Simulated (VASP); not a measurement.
These are PBE GGA, VASP's PBE PAW potentials (set 64) (plane waves; VASP) values and carry that method's errors.

VASP ran on this input.

**KPOINTS**
```
Automatic mesh
0
gamma
 15 15 15
0 0 0
```

POSCAR:
```
Mo
2.698950
 -0.5755916190   0.5889527409   0.5672995054
  0.5755916190  -0.5889527409   0.5672995054
  0.5755916190   0.5889527409  -0.5672995054
Mo
1
Direct
  0.0000000000   0.0000000000   0.0000000000
```

### INCAR
```
SYSTEM = Mo
PREC = Accurate
ENCUT = 250
EDIFF = 1E-6
NELM = 100
ALGO = Normal
LREAL = .FALSE.
LASPH = .TRUE.
ISMEAR = 1
SIGMA = 0.1
GGA = PE
LMAXMIX = 4
LWAVE = .FALSE.
LCHARG = .FALSE.
ISIF = 2
```

POTCAR, in this order: Mo_sv (PBE.64 set). Program: vasp_std.

What VASP printed:

OSZICAR:
```
       N       E                     dE             d eps       ncg     rms          rms(c)
DAV:   1     0.391697134718E+02    0.39170E+02   -0.57016E+03 12240   0.769E+02
DAV:   2    -0.110478006592E+02   -0.50218E+02   -0.48360E+02 12257   0.225E+02
DAV:   3    -0.115081390260E+02   -0.46034E+00   -0.45897E+00 13079   0.206E+01
DAV:   4    -0.115088507235E+02   -0.71170E-03   -0.71163E-03 12293   0.918E-01
DAV:   5    -0.115088529203E+02   -0.21968E-05   -0.21952E-05 13065   0.486E-02    0.153E+01
DAV:   6    -0.109705081263E+02    0.53834E+00   -0.90832E-01 12251   0.115E+01    0.457E+00
DAV:   7    -0.108873323374E+02    0.83176E-01   -0.21356E-01 13352   0.525E+00    0.865E-01
DAV:   8    -0.108833497842E+02    0.39826E-02   -0.29964E-03 11891   0.741E-01    0.169E-01
DAV:   9    -0.108834033042E+02   -0.53520E-04   -0.62966E-05 13298   0.100E-01    0.702E-02
DAV:  10    -0.108834096582E+02   -0.63540E-05   -0.54519E-06 12094   0.294E-02    0.733E-03
DAV:  11    -0.108834095327E+02    0.12557E-06   -0.36866E-07  6919   0.709E-03
   1 F= -.10883410E+02 E0= -.10883426E+02  d E =0.507749E-04
```

File OUTCAR:
```
------------------------ aborting loop because EDIFF is reached ----------------------------------------
  FORCE on cell =-STRESS in cart. coord.  units (eV):
  Direction    XX          YY          ZZ          XY          YZ          ZX
  --------------------------------------------------------------------------------------
  Total        0.7980477      0.1623930      1.2775922      0.0000000      0.0000000      0.0000000
  in kB       84.5449406     17.2038662    135.3477434      0.0000000      0.0000000      0.0000000
  external PRESSURE =      79.0321834 kB  Pullay stress =       0.0000000 kB
  volume of cell :       15.12
      direct lattice vectors                 reciprocal lattice vectors
    -1.553493000  1.589554000  1.531113000     0.000000000  0.314553642  0.326559829
     1.553493000 -1.589554000  1.531113000     0.321855329  0.000000000  0.326559829
     1.553493000  1.589554000 -1.531113000     0.321855329  0.314553642  0.000000000
 POSITION                                       TOTAL-FORCE (eV/Angst)
 -----------------------------------------------------------------------------------
      0.00000      0.00000      0.00000         0.000000      0.000000      0.000000
 -----------------------------------------------------------------------------------
    total drift:                               -0.000000     -0.000000      0.000000
  FREE ENERGIE OF THE ION-ELECTRON SYSTEM (eV)
  ---------------------------------------------------
  free  energy   TOTEN  =       -10.8834095327 eV

  energy  without entropy=      -10.8834603075  energy(sigma->0) =      -10.88342646
```
(Selected blocks of OUTCAR.)

At this cut-off the stress carries a Pulay error, which pulls relaxed volumes low.

The crystal is bcc Mo with its cell strained to body-centred orthorhombic (Immm). The cell was not relaxed at this level, and its one atom sits on a lattice point, so the force on it is zero by symmetry. The run is one of a series of settings (ENCUT = 250 against the base run), some of them coarse on purpose.
